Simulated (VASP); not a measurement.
All values below come from PBE GGA, VASP's PBE PAW potentials (set 64) (plane waves; VASP).

VASP ran on this input.

### KPOINTS
```
Regular mesh
0
Gamma
  5 5 1
0 0 0
```

INCAR:
```
SYSTEM = BaF2(111) slab
PREC = Normal; ENCUT = 450; LREAL = .FALSE.
LASPH = .TRUE.
EDIFF = 1E-6; NELM = 100; NELMIN = 4
ALGO = Normal; LMAXMIX = 4
ISMEAR = 0; SIGMA = 0.05
GGA = PE
LWAVE = .FALSE.; LCHARG = .FALSE.; LORBIT = 11
LVHAR = .TRUE.
DIPOL = 0.5 0.5 0.5
LDIPOL = .TRUE.; IDIPOL = 3
```

File POSCAR:
```
BaF2(111) slab
52.2119390
  0.0851647417   0.0000000000   0.0000000000
 -0.0425823708   0.0737548286   0.0000000000
  0.0000000000   0.0000000000   0.5000000033
F Ba
6 3
Cart
  0.0425824134   0.0245849183   0.1640348740
 -0.0000000426   0.0491699103   0.2318659967
  0.0851647417   0.0000000000   0.1979738448
  0.0000000000   0.0000000000   0.3020261585
  0.0425824134   0.0245849183   0.2681340066
 -0.0000000426   0.0491699103   0.3359651293
 -0.0000000426   0.0491699103   0.1801860968
  0.0000000000   0.0000000000   0.2500000016
  0.0425824134   0.0245849183   0.3198139065
```

POTCAR, in this order: F Ba_sv (PBE.64 set). Program: vasp_std. Read from the step before: WAVECAR.

What VASP printed:

File OUTCAR:
```
 ion  position               nearest neighbor table
   1  0.667  0.333  0.328-   7 2.70   7 2.70   7 2.70
   2  0.333  0.667  0.464-   7 2.70   8 2.74   8 2.74   8 2.74
   3  0.000  0.000  0.396-   8 2.72   7 2.73   7 2.73   7 2.73
   4  0.000  0.000  0.604-   8 2.72   9 2.73   9 2.73   9 2.73
   5  0.667  0.333  0.536-   9 2.70   8 2.74   8 2.74   8 2.74
   6  0.333  0.667  0.672-   9 2.70   9 2.70   9 2.70
   7  0.333  0.667  0.360-   2 2.70   1 2.70   1 2.70   1 2.70   3 2.73   3 2.73   3 2.73   8 4.46
                             8 4.46   8 4.46
   8  0.000  0.000  0.500-   3 2.72   4 2.72   2 2.74   5 2.74   2 2.74   5 2.74   5 2.74   2 2.74
                             7 4.46   9 4.46   9 4.46   7 4.46   9 4.46   7 4.46
   9  0.667  0.333  0.640-   5 2.70   6 2.70   6 2.70   6 2.70   4 2.73   4 2.73   4 2.73   8 4.46
                             8 4.46   8 4.46
  LATTYP: Found a hexagonal cell.
 ALAT       =     4.4466162981
 C/A-ratio  =     5.8709742243
 Subroutine PRICEL returns:
 Original cell was already a primitive cell.
 Subroutine GETGRP returns: Found 12 space group operations
The static configuration has the point symmetry D_3d.
The dynamic configuration has the point symmetry D_3d.
 Subroutine INISYM returns: Found 12 space group operations
 Subroutine IBZKPT returns following result:
 Found      5 irreducible k-points:

 Following reciprocal coordinates:
            Coordinates               Weight
  0.000000  0.000000  0.000000      1.000000
  0.200000  0.000000  0.000000      6.000000
  0.400000 -0.000000  0.000000      6.000000
  0.200000  0.200000  0.000000      6.000000
  0.400000  0.200000  0.000000      6.000000
   k-points           NKPTS =      5   k-points in BZ     NKDIM =      5   number of bands    NBANDS=     43
   number of dos      NEDOS =    301   number of ions     NIONS =      9
   total plane-waves  NPLWV =  80640
   dimension x,y,z NGX =    24 NGY =   24 NGZ =  140
   dimension x,y,z NGXF=    48 NGYF=   48 NGZF=  280
   ions per type =               6   3
   PREC   = normal    normal or accurate (medium, high low for compatibility)
   ISTART =      1    job   : 0-new  1-cont  2-samecut
   ICHARG =      0    charge: 1-file 2-atom 10-const
   ISPIN  =      1    spin polarized calculation?
   LNONCOLLINEAR =      F non collinear calculations
   LSORBIT =      F    spin-orbit coupling
   INIWAV =      1    electr: 0-lowe 1-rand  2-diag
   ENCUT  =  450.0 eV  33.07 Ry    5.75 a.u.   7.69  7.69 45.15*2*pi/ulx,y,z
   NELM   =    100;   NELMIN=  4; NELMDL=  0     # of ELM steps
   EDIFF  = 0.1E-05   stopping-criterion for ELM
   LREAL  =      F    real-space projection
   NLSPLINE    = F    spline interpolate recip. space projectors
   LMAXMIX     =    4 max onsite mixed and CHGCAR
   VOSKOWN=      0    Vosko Wilk Nusair interpolation
   EDIFFG = 0.1E-04   stopping-criterion for IOM
   NSW    =      0    number of steps for IOM
   NBLOCK =      1;   KBLOCK =      1    inner block; outer block
   IBRION =     -1    ionic relax: 0-MD 1-quasi-New 2-CG
   NFREE  =      0    steps in history (QN), initial steepest desc. (CG)
   ISIF   =      2    stress and relaxation
   ISYM   =      2    0-nonsym 1-usesym 2-fastsym
   TEIN   =    0.0    initial temperature
   TEBEG  =    0.0;   TEEND  =   0.0 temperature during run
   SMASS  =  -3.00    Nose mass-parameter (am)
   PSTRESS=    0.0 pullay stress
   NELECT =      72.0000    total number of electrons
   EFERMI =   0.00;   METHOD = LEGACY
   ISMEAR =     0;   SIGMA  =   0.05  broadening in eV -4-tet -1-fermi 0-gaus
   IALGO  =     38    algorithm
   LDIAG  =      T    sub-space diagonalisation (order eigenvalues)
   IMIX   =      4    mixing-type and parameters
     AMIX     =   0.40;   BMIX     =  1.00
     AMIX_MAG =   1.60;   BMIX_MAG =  1.00
     AMIN     =   0.10
   GGA     = PE    functional components
   VOSKOWN =     0    Vosko Wilk Nusair interpolation
   LHFCALC =     F    Hartree Fock is set to
...
```

**OSZICAR**
```
       N       E                     dE             d eps       ncg     rms          rms(c)
DAV:   1    -0.508149407369E+02   -0.50815E+02   -0.33833E-05   570   0.440E-02    0.746E-03
DAV:   2    -0.508149395873E+02    0.11496E-05   -0.89958E-06   500   0.197E-02    0.230E-03
DAV:   3    -0.508149395495E+02    0.37792E-07   -0.16232E-06   401   0.836E-03    0.186E-03
DAV:   4    -0.508149394898E+02    0.59741E-07   -0.25011E-07   348   0.353E-03
   1 F= -.50814939E+02 E0= -.50814939E+02  d E =-.104081E-13
```

**OUTCAR**
```
------------------------ aborting loop because EDIFF is reached ----------------------------------------
  FORCE on cell =-STRESS in cart. coord.  units (eV):
  Direction    XX          YY          ZZ          XY          YZ          ZX
  --------------------------------------------------------------------------------------
  Total       -3.8642472     -3.8642471     -2.5164044     -0.0000000      0.0000000      0.0000000
  in kB      -13.8498707    -13.8498702     -9.0190595     -0.0000000      0.0000000      0.0000000
  external PRESSURE =     -12.2396001 kB  Pullay stress =       0.0000000 kB
  volume of cell :      447.02
      direct lattice vectors                 reciprocal lattice vectors
     4.446616298  0.000000000  0.000000000     0.224890104  0.129840364  0.000000000
    -2.223308149  3.850882610  0.000000000     0.000000000  0.259680728  0.000000000
     0.000000000  0.000000000 26.105969672     0.000000000  0.000000000  0.038305415
 POSITION                                       TOTAL-FORCE (eV/Angst)
 -----------------------------------------------------------------------------------
      2.22331      1.28363      8.56458         0.000000     -0.000000      0.024504
     -0.00000      2.56726     12.10617        -0.000000      0.000000      0.023286
      0.00000      0.00000     10.33660        -0.000000      0.000000      0.028771
      0.00000      0.00000     15.76937        -0.000000      0.000000     -0.028771
      2.22331      1.28363     13.99980         0.000000     -0.000000     -0.023286
     -0.00000      2.56726     17.54139         0.000000      0.000000     -0.024504
     -0.00000      2.56726      9.40787        -0.000000      0.000000      0.009800
      0.00000      0.00000     13.05298        -0.000000      0.000000      0.000000
      2.22331      1.28363     16.69810         0.000000      0.000000     -0.009800
 -----------------------------------------------------------------------------------
    total drift:                                0.000000      0.000000      0.000000
  FREE ENERGIE OF THE ION-ELECTRON SYSTEM (eV)
  ---------------------------------------------------
  free  energy   TOTEN  =       -50.8149394898 eV

  energy  without entropy=      -50.8149394898  energy(sigma->0) =      -50.81493949

 total charge

# of ion       s       p       d       tot
------------------------------------------
    1        1.747   4.345   0.000   6.092
    2        1.747   4.358   0.000   6.105
    3        1.747   4.359   0.000   6.106
    4        1.747   4.359   0.000   6.106
    5        1.747   4.358   0.000   6.105
    6        1.747   4.345   0.000   6.092
    7        1.994   5.637   0.205   7.836
    8        1.995   5.644   0.206   7.846
    9        1.994   5.637   0.205   7.836
--------------------------------------------------
tot         16.466  43.043   0.617  60.125
```
(Selected blocks of OUTCAR.)

At this cut-off the stress carries a Pulay error, which pulls relaxed volumes low.

The cell is a thin slab with vacuum, built from BaF2 (fluorite): (111) face.
